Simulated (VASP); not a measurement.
Level of theory: r2SCAN meta-GGA, VASP's PBE PAW potentials (set 64) (plane waves; VASP 6.6.1).

VASP ran on this input.

INCAR:
```
SYSTEM = KI
PREC = Accurate; ENCUT = 480; LREAL = .FALSE.
LASPH = .TRUE.
EDIFF = 1E-7; NELM = 100; ALGO = Normal
LMAXMIX = 4; LMIXTAU = .TRUE.
ISMEAR = 0; SIGMA = 0.05
METAGGA = R2SCAN
ISIF = 2
LWAVE = .FALSE.; LCHARG = .FALSE.
```

### POSCAR
```
KI
1
    0.0000000000     3.5481924204     3.5481924204
    3.5481924204     0.0000000000     3.5481924204
    3.5481924204     3.5481924204     0.0000000000
K I
1 1
Direct
  0.0000000000   0.0000000000   0.0000000000
  0.5105687617   0.5105687617   0.4894312383
```

**KPOINTS**
```
Automatic mesh
0
Gamma
6 6 6
0 0 0
```

POTCAR, in this order: K_sv I (PBE.64 set). Program: vasp_std.

Problem. What will the output report for the number of irreducible k-points (NKPTS), number of bands (NBANDS), largest plane-wave count, number of space-group operations, FFT grid (NGX, NGY, NGZ)?

Solution. 
```json
{
 "number of irreducible k-points (NKPTS)": "30",
 "number of bands (NBANDS)": "12",
 "largest_plane_wave_count": "2158",
 "number_of_space_group_operations": "8",
 "FFT grid (NGX, NGY, NGZ)": "36 × 36 × 36"
}
```

The compound is KI in the rock salt structure. This cell was strained or had an atom moved on purpose.
